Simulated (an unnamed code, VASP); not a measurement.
# Cross-check of WS2 between VASP and the unnamed code

Wanted: the spread between two codes on one cell, functional and k mesh. The cell is generated by rule, not measured, and may not be a known phase. The structure shown is the start of the unnamed-code relaxation below; VASP solves that cell, so the two are compared at the walk's first step.

Program: the unnamed code. Level of theory: plane waves, with VASP 6.6.1 beside it; PBE with D3(BJ). Results are calculated unless marked as measured.

**1. The starting structure**

It takes space group R3m (No. 160, trigonal). Conventional cell: a = 3.300 Å, b = 3.300 Å, c = 18.500 Å, α = 90.00°, β = 90.00°, γ = 120.00°. Nearest to S lie 3 W at 2.47 Å. S has 3 W at 2.47 Å nearest. Nearest to W lie 6 S at 2.47 Å. Farther neighbours and most contacts between anions are not listed.

Coordinates:

```cif
data_structure
_symmetry_space_group_name_H-M 'R3m:H'
_symmetry_Int_Tables_number 160
_cell_length_a 3.3000
_cell_length_b 3.3000
_cell_length_c 18.5000
_cell_angle_alpha 90.000
_cell_angle_beta 90.000
_cell_angle_gamma 120.000
_cell_volume 174.47
loop_
_atom_site_label
_atom_site_type_symbol
_atom_site_symmetry_multiplicity
_atom_site_Wyckoff_symbol
_atom_site_fract_x
_atom_site_fract_y
_atom_site_fract_z
_atom_site_occupancy
S1 S 3 a 0.33333 0.66667 0.00000 1
S2 S 3 a 0.33333 0.66667 0.16973 1
W1 W 3 a 0.00000 0.00000 0.08486 1
```

**2. The unnamed code: relaxation, PBE with D3(BJ)**

The unnamed code runs on its default PAW (the set named soft_2) files.

The two programs are compared at the cell with which this relaxation starts, whose forces are those of its first step.

input.yaml reads:

```yaml
crystal:
  lattice:
    - [3.3, 0.0, 0.0]
    - [-1.65, 2.8578838325, 0.0]
    - [0.0, 0.0, 18.5]
  atoms:
    - { symbol: S, position: [0.3333333333, 0.6666666667, 0.0] }
    - { symbol: W, position: [0.0, 0.0, 0.0848648649] }
    - { symbol: S, position: [0.3333333333, 0.6666666667, 0.1697297297] }
    - { symbol: S, position: [0.0, 0.0, 0.3333333333] }
    - { symbol: W, position: [0.6666666667, 0.3333333333, 0.4181981982] }
    - { symbol: S, position: [0.0, 0.0, 0.5030630631] }
    - { symbol: S, position: [0.6666666667, 0.3333333333, 0.6666666667] }
    - { symbol: W, position: [0.3333333333, 0.6666666667, 0.7515315315] }
    - { symbol: S, position: [0.6666666667, 0.3333333333, 0.8363963964] }
kpoints:
  mp_grid: { grid: [8, 8, 2] }
scf:
  occupations: { method: fixed }
  max_iter: 120
hamiltonian:
  xc: pbe
  dispersion: d3bj
output: {}
relax:
  f_tol: 0.01
  max_steps: 40
  cell: { fix: [a, b, angles] }
```

Run with:

```console
> dft run input.yaml --threads 4 --pin off --max-ram 10240MiB --backend cpu --events-out ev --progress --plain --runs-dir out
```

Numbers of over 12 decimals in the logs are rounded to 6 here.

What it wrote:

```text
Engine: dft, x86_64-unknown-linux-gnu
Pseudopotentials: kind: paw
Pseudopotential: S, paw, valence charge 6, recommended cutoff 420 eV (normal), S.paw
Pseudopotential: W, paw, valence charge 14, recommended cutoff 420 eV (normal), W.paw
Functional definition: PBE
  parameter kappa = 0.804
  parameter beta = 0.066725
  exchange = pbe_x(kappa = kappa, mu = beta*pi^2/3)
  correlation = pbe_c(beta = beta)
Crystal: 9 atoms, lattice volume = 174.474 Å³
Basis set: ecut = 420 eV, 3469 PW (Γ), exchange–correlation on 48×48×250 points (8 copies of the dense FFT grid, shifted against one another)
Bands: 48, of which v1, the nominal top of the filled ones, is band 39 counted from 1 (38 counted from 0)
Symmetry: 18 space group operations
Space group: R3m (ITA 160), of the structure as read, at distance tolerance 5.6e-5 Å
k-points: 20 of 128 (time reversal used)
Non-local potential: S, projectors of the file, l = 0: 2, l = 1: 2, l = 2: 2
Non-local potential: W, projectors of the file, l = 0: 3, l = 1: 2, l = 2: 2, l = 3: 1
PAW form: soft (Blöchl's): semilocal exchange-correlation on the pseudo side does not see the compensation charge
PAW one-centre angular grid: S, 110 points (default); XC on 64 Gauss nodes
PAW one-centre angular grid: W, 590 points (default); XC on 64 Gauss nodes
Initial density: superposition of atomic densities (neutral atoms: chi_scale 0, normalization atom), corrected by the library's trained network
Initial wavefunctions: pseudopotential atomic-orbital guess
Functional: x = pbe(κ = 0.804, μ = 0.219515), c = pbe(β = 0.066725)
SCF iter   1: F=—  HF=-36577.275806 eV  |F-HF|=—  |Δ(HF+E_count)|=         —  Δρ=4.55e-3  dr2=1.40e-2  ethr=1.77e-3  ⟨swp⟩=5.0  Hψ=3478  notcnv=0  defer=100
preconditioner: auto → Resta (q_TF=auto, 2.386 Å⁻¹)  ε∞=7.8  [insulator: Δε(μ)=0.923 eV  Ē_g=7.917 eV  n_scr=44 (ndim 8)  ℏωp=20.7 eV  f_vac=0.020  ε∞_Penn≈7.8]
SCF iter   2: F=—  HF=-36577.285182 eV  |F-HF|=—  |Δ(HF+E_count)|=   9.38e-3  Δρ=2.49e-3  dr2=2.89e-3  ethr=1.79e-5  ⟨swp⟩=2.1  Hψ=1755  notcnv=0  defer=132
SCF iter   3: F=—  HF=-36577.290779 eV  |F-HF|=—  |Δ(HF+E_count)|=   5.60e-3  Δρ=9.55e-4  dr2=5.75e-4  ethr=3.71e-6  ⟨swp⟩=2.0  Hψ=1375  notcnv=0  defer=133
SCF iter   4: F=—  HF=-36577.291741 eV  |F-HF|=—  |Δ(HF+E_count)|=   9.62e-4  Δρ=7.30e-5  dr2=1.72e-5  ethr=7.37e-7  ⟨swp⟩=2.0  Hψ=1471  notcnv=0  defer=134
SCF iter   5: F=—  HF=-36577.291422 eV  |F-HF|=—  |Δ(HF+E_count)|=   3.19e-4  Δρ=2.06e-5  dr2=1.37e-6  ethr=2.21e-8  ⟨swp⟩=2.0  Hψ=1343  notcnv=0  defer=55
SCF iter   6: F=—  HF=-36577.291423 eV  |F-HF|=—  |Δ(HF+E_count)|=   1.06e-6  Δρ=6.97e-6  dr2=1.56e-7  ethr=1.76e-9  ⟨swp⟩=2.0  Hψ=1409  notcnv=0  defer=55
SCF iter   7: F=-36577.291423 eV  HF=-36577.291423 eV  |F-HF|=6.83e-9  |Δ(HF+E_count)|=   1.51e-7  Δρ=1.97e-6  dr2=1.12e-8  ethr=1.28e-10  ⟨swp⟩=4.8  Hψ=3209  notcnv=0
SCF 1 converged in 7 iterations: F = -36577.291423 eV  dr2 = 1.12e-8
  greatest PAW one-centre occupation: 1.000 electrons in one spin orbital (limit 2), on the W atom at site 7 (counted from 0), in its partial waves of l = 0
relax step   1: F+E_penalty+E_count = -36577.29142294 eV  Δ(F+E_penalty+E_count) = +0.000e0 eV  max|allowed force component| = 7.633e-1 eV/Å  Δτ_max = 0.0000 Å  P = -11.640 GPa  Ω = 174.474 Å³  fix = [a, b, alpha, beta, gamma]  reactions: a -13.587, b -13.587 GPa  (7 SCF iters, dr2 threshold 1.00e-7 eV, accepted)
[...]
relax step   4: F+E_penalty+E_count = -36577.42621298 eV  Δ(F+E_penalty+E_count) = -4.997e-4 eV  max|allowed force component| = 1.756e-2 eV/Å  Δτ_max = 0.0201 Å  P = -7.956 GPa  Ω = 168.200 Å³  energy of the carried Pulay correction = +9.053e-4 eV  fix = [a, b, alpha, beta, gamma]  reactions: a -11.719, b -11.719 GPa  (6 SCF iters, dr2 threshold 1.16e-7 eV, accepted)
[...]
relax step   5: F+E_penalty+E_count = -36577.42729157 eV  Δ(F+E_penalty+E_count) = -1.079e-3 eV  max|allowed force component| = 2.694e-3 eV/Å  Δτ_max = 0.0067 Å  P = -7.775 GPa  Ω = 167.296 Å³  energy of the carried Pulay correction = +1.038e-3 eV  fix = [a, b, alpha, beta, gamma]  reactions: a -11.662, b -11.662 GPa  (5 SCF iters, dr2 threshold 4.60e-7 eV, accepted)
[...]
relax step   6: F+E_penalty+E_count = -36577.42631035 eV  Δ(F+E_penalty+E_count) = +9.812e-4 eV  max|allowed force component| = 2.830e-3 eV/Å  Δτ_max = 0.0000 Å  P = -7.776 GPa  Ω = 167.296 Å³  fix = [a, b, alpha, beta, gamma]  reactions: a -11.661, b -11.661 GPa  stress off target by 6.26e-3 GPa on what of the cell is left free  SCF on the basis re-selected at this cell (its energy is not comparable with the rows above)  (6 SCF iters)
basis re-selected at this cell: Δ(F+E_penalty+E_count) = +9.812e-4 eV, ΔP = -0.001 GPa vs the last step (what re-selecting the basis moved, of the pressure what is left beyond the Pulay correction that the steps carried, after the strain that the cell walked since its last selection, with what the two solves' SCF thresholds leave and, on support functions, any second-order correction that the steps lacked; it is no measure of the basis error at this ecutwfc). The dense FFT grid was sized anew with the basis: this SCF ran on 24×24×120 points, the steps before it on 24×24×125, so part of this shift can come from that change (see relax.cell in the input reference). [rest of the remark cut]
SCF converged after 6 iterations
Free energy (F): -36577.426310 eV
Harris-Foulkes:  -36577.426310 eV  (|F-HF|=1.46e-11)
Internal energy: -36577.426310 eV  (E = F + TS)
E sigma→0 (E₀):  -36577.426310 eV
Fermi energy:    11.371288 eV
--- Per-component energies (eV) ---
  E_band       = -610.748226
  E_kinetic    = 1987.274278
  E_local      = -4965.793085  (includes V_loc(G=0)·N_el)
  E_nonlocal   = 172.031374
  E_hartree    = 1919.871763
  E_xc         = -1382.045086
  E_vxc        = -1239.289163  (∫ρ·V_xc dr)
  E_paw        = -29288.818138  (= ΣΔE_a)
  E_vpaw       = -404.714881  (= ΣTr[D̂ρ^β])
  E_aug_tail   = -0.000186  (compensation charges beyond the density's cutoff)
  E_ewald      = -5016.279391
  E_disp       = -3.667839  (pairwise vdW)
  E_smearing   = -0.000000  (= −TS)
  E_closure    = -0.000000  (closes the sum)
  Σ components = -36577.426310   (vs F -36577.426310, Δ=0.00e0)
--- Forces (eV/Å), atoms counted from 1 ---
  atom   1  S      0.00000000    -0.00000000    -0.00282942
  atom   2  W     -0.00000000     0.00000000     0.00036618
  atom   3  S      0.00000000    -0.00000000     0.00246554
  atom   4  S      0.00000000     0.00000000    -0.00282942
  atom   5  W      0.00000000     0.00000000     0.00036618
  atom   6  S      0.00000000    -0.00000000     0.00246554
  atom   7  S      0.00000000     0.00000000    -0.00282942
  atom   8  W     -0.00000000     0.00000000     0.00036618
  atom   9  S      0.00000000    -0.00000000     0.00246554
  max |Σ_I F_I| component: 6.90e-6 eV/Å
--- Stress (GPa, compression-positive) ---
      -11.660754       0.000000       0.000000
        0.000000     -11.660754      -0.000000
        0.000000      -0.000000      -0.006255
  P = ⅓ Tr σ = -7.7759 GPa (-77.759 kbar)
--- Relaxed structure (5 steps of the walk, 5 accepted, 1 SCFs on fresh bases) ---
  F+E_penalty+E_count = -36577.42631035 eV   max|allowed force component| = 2.830e-3 eV/Å   (the final SCF, on the basis selected at the relaxed cell)
  cell:  # Å, volume = 167.2964 Å³
    - [3.300000, 0, 0]
    - [-1.650000, 2.857884, 0]
    - [0, 0, 17.738961]
  atoms:
    - { symbol: S, position: [0.333333, 0.666667, -0.00105524] }
    - { symbol: W, position: [0, 0, 0.084844] }
    - { symbol: S, position: [0.333333, 0.666667, 0.170806] }
    - { symbol: S, position: [-4.378544476087944e-19, 0, 0.332278] }
    - { symbol: W, position: [0.666667, 0.333333, 0.418177] }
    - { symbol: S, position: [4.464519426968746e-19, 0, 0.504139] }
    - { symbol: S, position: [0.666667, 0.333333, 0.665611] }
    - { symbol: W, position: [0.333333, 0.666667, 0.751511] }
    - { symbol: S, position: [0.666667, 0.333333, 0.837472] }
```

The job ended after 5.7 s (4 threads of AMD EPYC 9R45 (Zen 5), shared host; peak memory 0.61 GiB).

**3. VASP: single point, PBE with D3(BJ), start cell**

The same cell, functional and mesh now go to VASP, with its own data sets.

Lines of VASP's logs that name or quote its potential files are left out.

INCAR reads:

```
SYSTEM = WS2
PREC = Accurate
ENCUT = 520
EDIFF = 1E-06
NELM = 120
ISMEAR = 0
SIGMA = 0.01
LREAL = .FALSE.
ALGO = Normal
GGA = PE
IVDW = 12
NBANDS = 36
LASPH = .TRUE.
LORBIT = 11
LWAVE = .FALSE.
LCHARG = .FALSE.
ISIF = 2
GGA_COMPAT = .FALSE.
EFERMI = MIDGAP
KPAR = 2
```

POSCAR reads:

```
WS2
1.0
    3.3000000000      0.0000000000      0.0000000000
   -1.6500000000      2.8578840000      0.0000000000
    0.0000000000      0.0000000000     18.5000000000
S W
6 3
Direct
    0.3333333333      0.6666666667      0.0000000000
    0.3333333333      0.6666666667      0.1697297297
    0.0000000000      0.0000000000      0.3333333514
    0.0000000000      0.0000000000      0.5030630811
    0.6666666667      0.3333333333      0.6666666486
    0.6666666667      0.3333333333      0.8363963784
    0.0000000000      0.0000000000      0.0848648649
    0.6666666667      0.3333333333      0.4181982162
    0.3333333333      0.6666666667      0.7515315135
```

KPOINTS reads:

```
Automatic mesh
0
Gamma
8 8 2
0 0 0
```

The projector-augmented-wave data sets are S and W (PBE family, release 64).

Run with:

```console
> mpirun -np 2 vasp_std
```

What it wrote:

```text
[banner, memory and clock lines left out]
running    2 mpi-ranks, on    1 nodes
 distrk:  each k-point on    1 cores,    2 groups
 distr:  one band on    1 cores,    1 groups

 POSCAR found type information on POSCAR S W
 POSCAR found :  2 types and       9 ions
 LDA part: xc-table for (Slater+PW92), standard interpolation
 POSCAR, INCAR and KPOINTS ok, starting setup
 FFT: planning ... GRIDC
 FFT: planning ... GRID_SOFT
 FFT: planning ... GRID
 WAVECAR not read
 entering main loop
       N       E                     dE             d eps       ncg     rms          rms(c)
DAV:   1     0.281255777190E+03    0.28126E+03   -0.23924E+04  1440   0.132E+03
DAV:   2    -0.490142105392E+02   -0.33027E+03   -0.31818E+03  1908   0.279E+02
DAV:   3    -0.748228002423E+02   -0.25809E+02   -0.25539E+02  1804   0.754E+01
DAV:   4    -0.755989537009E+02   -0.77615E+00   -0.77258E+00  2064   0.138E+01
DAV:   5    -0.756168838004E+02   -0.17930E-01   -0.17897E-01  1968   0.199E+00    0.411E+01
DAV:   6    -0.713074944484E+02    0.43094E+01   -0.24264E+01  2036   0.190E+01    0.189E+01
DAV:   7    -0.708450871448E+02    0.46241E+00   -0.65686E+00  2016   0.122E+01    0.108E+01
DAV:   8    -0.706124703064E+02    0.23262E+00   -0.75173E-01  2136   0.435E+00    0.162E+00
DAV:   9    -0.706015344125E+02    0.10936E-01   -0.12595E-01  2008   0.147E+00    0.610E-01
DAV:  10    -0.706006854732E+02    0.84894E-03   -0.19043E-02  2088   0.686E-01    0.562E-01
DAV:  11    -0.706007118824E+02   -0.26409E-04   -0.48933E-03  2000   0.322E-01    0.156E-01
DAV:  12    -0.706006618801E+02    0.50002E-04   -0.98999E-04  2056   0.167E-01    0.737E-02
DAV:  13    -0.706006765727E+02   -0.14693E-04   -0.13999E-04  2116   0.500E-02    0.129E-02
DAV:  14    -0.706006763984E+02    0.17428E-06   -0.18187E-05  2060   0.203E-02    0.533E-03
DAV:  15    -0.706006766606E+02   -0.26218E-06   -0.13772E-06  1228   0.634E-03
   1 F= -.74104722E+02 E0= -.74104722E+02  d E =0.000000E+00
```

Parts of OUTCAR (step 3):

```text
ion  position               nearest neighbor table
   1  0.333  0.667  0.000-   7 2.47   7 2.47   7 2.47
   2  0.333  0.667  0.170-   7 2.47   7 2.47   7 2.47
   3  0.000  0.000  0.333-   8 2.47   8 2.47   8 2.47
   4  0.000  0.000  0.503-   8 2.47   8 2.47   8 2.47
   5  0.667  0.333  0.667-   9 2.47   9 2.47   9 2.47
   6  0.667  0.333  0.836-   9 2.47   9 2.47   9 2.47
   7  0.000  0.000  0.085-   2 2.47   2 2.47   1 2.47   1 2.47   2 2.47   1 2.47
   8  0.667  0.333  0.418-   3 2.47   3 2.47   4 2.47   4 2.47   3 2.47   4 2.47
   9  0.333  0.667  0.752-   5 2.47   6 2.47   5 2.47   6 2.47   5 2.47   6 2.47

  LATTYP: Found a hexagonal cell.
 ALAT       =     3.3000000000
 C/A-ratio  =     5.6060606061

 Subroutine GETGRP returns: Found  6 space group operations
 (whereof  6 operations were pure point group operations)

The static configuration has the point symmetry C_3v.

 Found     20 irreducible k-points:

   k-points           NKPTS =     20   k-points in BZ     NKDIM =     20   number of bands    NBANDS=     36

   dimension x,y,z NGX =    28 NGY =   28 NGZ =  140
   dimension x,y,z NGXF=    56 NGYF=   56 NGZF=  280

   ENCUT  =  520.0 eV  38.22 Ry    6.18 a.u.   6.14  6.14 34.40*2*pi/ulx,y,z

   NELECT =      54.0000    total number of electrons

 k-points in reciprocal lattice and weights: Automatic mesh
   0.00000000  0.00000000  0.00000000       0.008
   0.12500000  0.00000000  0.00000000       0.047
   0.25000000  0.00000000  0.00000000       0.047
   0.37500000 -0.00000000  0.00000000       0.047
   0.50000000  0.00000000  0.00000000       0.023
   0.12500000  0.12500000  0.00000000       0.047
   0.25000000  0.12500000  0.00000000       0.094
   0.37500000  0.12500000  0.00000000       0.094
   0.25000000  0.25000000  0.00000000       0.047
[...]
0.25000000  0.25000000  0.50000000       0.047
   0.37500000  0.25000000  0.50000000       0.047

 average (electrostatic) potential at core
       1 -86.6200       2 -86.6258       3 -86.6200       4 -86.6259       5 -86.6201
       6 -86.6258       7 -41.1572       8 -41.1573       9 -41.1573

 E-fermi :   6.0167

 k-point     1 :       0.0000    0.0000    0.0000
  band No.  band energies     occupation
    ...
     23       3.1095      2.00000
     24       4.2549      2.00000
     25       4.6421      2.00000
     26       5.4515      2.00000
     27       5.4516      2.00000
     28       7.3486      0.00000
     29       7.3492      0.00000
     30       7.4062      0.00000
     31       7.4066      0.00000
     32       7.4082      0.00000
    ...

 k-point     2 :       0.1250    0.0000    0.0000
  band No.  band energies     occupation
    ...
     23       3.3378      2.00000
     24       4.2407      2.00000
     25       4.5700      2.00000
     26       4.9964      2.00000
     27       5.0186      2.00000
     28       7.1163      0.00000
     29       7.2420      0.00000
     30       7.2677      0.00000
     31       7.2810      0.00000
     32       7.3882      0.00000
    ...

 k-point     3 :       0.2500    0.0000    0.0000
  band No.  band energies     occupation
    ...
     23       3.2157      2.00000
     24       3.7518      2.00000
     25       4.1003      2.00000
     26       4.1202      2.00000
     27       4.1746      2.00000
     28       6.7985      0.00000
     29       6.9966      0.00000
     30       7.1389      0.00000
     31       7.1543      0.00000
     32       7.2588      0.00000
    ...

 Edisp (eV)   -3.50405

  Total     -15.64108   -15.64108    -9.29218     0.00000     0.00000     0.00000
  in kB    -143.63059  -143.63060   -85.32926     0.00000     0.00000     0.00000
  external pressure =     -124.20 kB  Pullay stress =        0.00 kB

  energy-cutoff  :      520.00
  volume of cell :      174.47
      direct lattice vectors                 reciprocal lattice vectors
     3.300000000  0.000000000  0.000000000     0.303030303  0.174954617  0.000000000
    -1.650000000  2.857884000  0.000000000     0.000000000  0.349909234  0.000000000
     0.000000000  0.000000000 18.500000000     0.000000000  0.000000000  0.054054054

 POSITION                                       TOTAL-FORCE (eV/Angst)
 -----------------------------------------------------------------------------------
     -0.00000      1.90526      0.00000         0.000000     -0.000000      0.845091
     -0.00000      1.90526      3.14000        -0.000000     -0.000000     -0.833358
      0.00000      0.00000      6.16667         0.000000     -0.000000      0.845091
      0.00000      0.00000      9.30667        -0.000000     -0.000000     -0.833358
      1.65000      0.95263     12.33333         0.000000     -0.000000      0.845091
      1.65000      0.95263     15.47333         0.000000     -0.000000     -0.833358
      0.00000      0.00000      1.57000        -0.000000      0.000000     -0.011733
      1.65000      0.95263      7.73667         0.000000      0.000000     -0.011733
     -0.00000      1.90526     13.90333        -0.000000      0.000000     -0.011733
 -----------------------------------------------------------------------------------
    total drift:                               -0.000000     -0.000002     -0.000664

  FREE ENERGIE OF THE ION-ELECTRON SYSTEM (eV)
  ---------------------------------------------------
  free  energy   TOTEN  =       -74.1047219168 eV

  energy  without entropy=      -74.1047219168  energy(sigma->0) =      -74.10472192

 total charge
# of ion       s       p       d       tot
------------------------------------------
    1        1.359   2.322   0.000   3.682
    2        1.360   2.323   0.000   3.682
    3        1.359   2.322   0.000   3.682
    4        1.360   2.323   0.000   3.682
    5        1.359   2.322   0.000   3.682
    6        1.360   2.323   0.000   3.682
    7        0.528   0.617   4.063   5.209
    8        0.528   0.617   4.063   5.209
    9        0.528   0.617   4.063   5.209
--------------------------------------------------
tot          9.742  15.787  12.189  37.718

[... 3 further parts left out ...]
```

This run has no spin polarisation, so a moment on W, if there is one, isn't seen. The data set W keeps the semicore shell frozen, which is cheaper and a little less accurate.

**4. Differences**

Known differences besides the potentials themselves: fixed occupations in the unnamed code, narrow Gaussian smearing in VASP; the data sets hold 78 valence electrons in the unnamed code (on its default PAW (the set named soft_2) files) and 54 in VASP; the cutoff is 420 eV in the unnamed code and 520 eV in VASP. Total energies have different zeros and are not compared.

Forces (eV/Å; atoms numbered as in POSCAR):

```csv
atom,"unnamed code x, y, z","VASP x, y, z"
S1,"0.000, 0.000, 0.763","0.000, 0.000, 0.845"
S2,"0.000, 0.000, -0.752","0.000, 0.000, -0.833"
S3,"0.000, 0.000, 0.763","0.000, 0.000, 0.845"
S4,"0.000, 0.000, -0.752","0.000, 0.000, -0.833"
S5,"0.000, 0.000, 0.763","0.000, 0.000, 0.845"
S6,"0.000, 0.000, -0.752","0.000, 0.000, -0.833"
W7,"0.000, 0.000, -0.011","0.000, 0.000, -0.012"
W8,"0.000, 0.000, -0.011","0.000, 0.000, -0.012"
W9,"0.000, 0.000, -0.011","0.000, 0.000, -0.012"
```

The forces differ by 38 meV/Å r.m.s., which is 9.7 % of the r.m.s. force of 0.396 eV/Å (both taken over all components).

**5. What came out**

| Item | Value |
| --- | --- |
| r.m.s. force difference (single point, PBE with D3(BJ), start cell) | 9.7 % of the r.m.s. force |

The r.m.s. force difference is 9.7 % of the r.m.s. force (single point, PBE with D3(BJ), start cell), beyond the 3 % picked in this series as the mark of a large difference. The data sets hold unlike numbers of valence electrons (78 in the unnamed code and 54 in VASP), so part of the differences may come from the potentials. What causes the difference of the single point, PBE with D3(BJ), start cell pair stays open here. Such differences can come from data sets, numerical settings and the points named under the comparisons, not from the functional's error against experiment.

[Lines on the potential files, build, host, timing and source positions are cut from VASP's logs without a mark.]

[Logs are printed without paths, hosts, clocks, repeated set-up lines and the standing remarks that a program may print on its own settings, such as how far it seeks lower states.]

[Hosts, paths, dates, database ids (printed as entryN), source tags and the programs' standing remarks are cut or masked in the printed files.]

[VASP runs that did not converge can be left out without a line of their own.]
